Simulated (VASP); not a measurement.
A run of VASP 6.6.1:

File INCAR:

```
PREC     = Accurate       # precision mode
ENCUT    = 520            # plane-wave cutoff, eV
EDIFF    = 1E-6           # SCF threshold, eV
ISMEAR   = 0              # smearing method
SIGMA    = 0.1            # smearing width, eV
LREAL    = F              # projectors in reciprocal space
LASPH    = T              # aspherical terms in the spheres
NELM     = 150            # most SCF steps
ALGO     = Fast           # electronic algorithm
ISIF     = 2              # what is computed and relaxed
LWAVE    = F              # write WAVECAR
LCHARG   = F              # write CHGCAR
ISPIN    = 2              # spin polarisation
MAGMOM   = 4 4 4 0 0      # initial moments
LORBIT   = 11             # projections on sites
LMAXMIX  = 4              # l up to which the mixer works
GGA      = PE             # functional
NBANDS   = 36             # bands
```

Contents of KPOINTS:

```
regular mesh
0
Gamma
  4 4 4
```

POSCAR

```
Mn3BN
1.0
    3.9202955500      0.0000000000      0.0000000000
    0.0000000000      3.9202955500      0.0000000000
    0.0000000000      0.0000000000      3.9202955500
Mn B N
3 1 1
Direct
    0.0000000000      0.5000000000      0.5000000000
    0.5000000000      0.5000000000      0.0000000000
    0.5000000000      0.0000000000      0.5000000000
    0.5000000000      0.5000000000      0.5000000000
    0.0000000000      0.0000000000      0.0000000000
```

Potentials or basis: VASP PAW PBE potentials, release 64 (Mn_pv, B, N).

Run with:

```sh
$ cat potpaw_PBE.64/Mn_pv/POTCAR potpaw_PBE.64/B/POTCAR potpaw_PBE.64/N/POTCAR > POTCAR
$ mpirun -np 1 vasp_std > vasp.out
```

Hardware: 1 thread of Intel(R) Xeon(R) Platinum 8488C (Sapphire Rapids) (shared host).

Problem. How long does it take, and how much memory?

Solution. Run time: 55 s on 1 thread of Intel(R) Xeon(R) Platinum 8488C (Sapphire Rapids) (shared host), peak memory 0.2 GiB. Counts: scf iterations 16, k points 10.
